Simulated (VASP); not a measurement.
Data:

```
Mg2Si
1.0
    0.00000     3.24185     3.24185
    3.24185     0.00000     3.24185
    3.24185     3.24185     0.00000
Mg Si
2 1
Cartesian
  1.62093   1.62093   1.62093
  4.86278   4.86278   4.86278
  6.48370   3.24185   3.24185
```

Method: PW91 GGA, VASP's PBE PAW potentials (set 64) (plane waves; VASP). Settings: 520 eV cut-off, 6×6×6 Γ-centred mesh, Gaussian smearing of 0.050 eV, potentials Mg Si.

**Question.** Give the stress tensor in GPa (positive for a compressed cell).

**Answer.** 
```
-2.85   0.00   0.00
 0.00  -2.85   0.00
 0.00   0.00  -2.85
```
The pressure is its mean diagonal, -2.85 GPa.

The compound is Mg2Si in the antifluorite structure. This cell is one point of a volume scan, at 1.06 of the reference volume.
